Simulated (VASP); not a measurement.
VASP ran on this input.

File POSCAR:
```
PbS
1
    0.0000000000     3.0294000000     3.0294000000
    3.0294000000     0.0000000000     3.0294000000
    3.0294000000     3.0294000000     0.0000000000
Pb S
1 1
Direct
 -0.0115534429   0.0115534429   0.0280583614
  0.5000000000   0.5000000000   0.5000000000
```

**INCAR**
```
SYSTEM = PbS
PREC = Accurate
ENCUT = 400
EDIFF = 1E-6
NELM = 100
ALGO = Normal
LREAL = .FALSE.
LASPH = .TRUE.
ISMEAR = 0
SIGMA = 0.05
GGA = PE
LMAXMIX = 4
LWAVE = .FALSE.
LCHARG = .FALSE.
ISIF = 2
IBRION = 2
NSW = 40
EDIFFG = 0.01
```

KPOINTS:
```
Automatic mesh
0
Gamma
6 6 6
0 0 0
```

POTCAR, in this order: Pb_d S (PBE.64 set). Program: vasp_std.

Q: One choice in this input is risky. Which, and does it do harm here?

A: The risk: EDIFFG is positive. Here it does no harm: the run (PBE GGA, plane waves, VASP's PBE PAW potentials (set 64)) converges to the same energy and pressure as with the safe setting.
### OSZICAR
```
       N       E                     dE             d eps       ncg     rms          rms(c)
DAV:   1     0.146447872423E+03    0.14645E+03   -0.85065E+03  1904   0.123E+03
DAV:   2     0.290934903101E+01   -0.14354E+03   -0.14012E+03  2084   0.328E+02
DAV:   3    -0.901836596316E+01   -0.11928E+02   -0.11876E+02  2504   0.101E+02
DAV:   4    -0.929007760206E+01   -0.27171E+00   -0.27157E+00  2088   0.188E+01
DAV:   5    -0.930110398008E+01   -0.11026E-01   -0.11026E-01  2710   0.348E+00    0.427E+00
DAV:   6    -0.875949250550E+01    0.54161E+00   -0.17412E+00  2728   0.979E+00    0.303E+00
DAV:   7    -0.876242452243E+01   -0.29320E-02   -0.15417E-01  2022   0.220E+00    0.179E+00
DAV:   8    -0.876619834394E+01   -0.37738E-02   -0.17854E-02  2090   0.162E+00    0.312E-01
DAV:   9    -0.876568001114E+01    0.51833E-03   -0.37693E-03  2934   0.570E-01    0.107E-01
DAV:  10    -0.876592413162E+01   -0.24412E-03   -0.43706E-04  2012   0.132E-01    0.515E-02
DAV:  11    -0.876593427900E+01   -0.10147E-04   -0.43446E-05  2330   0.792E-02    0.110E-02
DAV:  12    -0.876593557057E+01   -0.12916E-05   -0.32849E-06  2238   0.180E-02    0.861E-03
DAV:  13    -0.876593548100E+01    0.89566E-07   -0.66479E-07  1474   0.720E-03
   1 F= -.87659355E+01 E0= -.87659355E+01  d E =-.876594E+01
```

The compound is PbS in the rock salt structure. The cell was not relaxed at this level, atoms are displaced from their ideal sites.
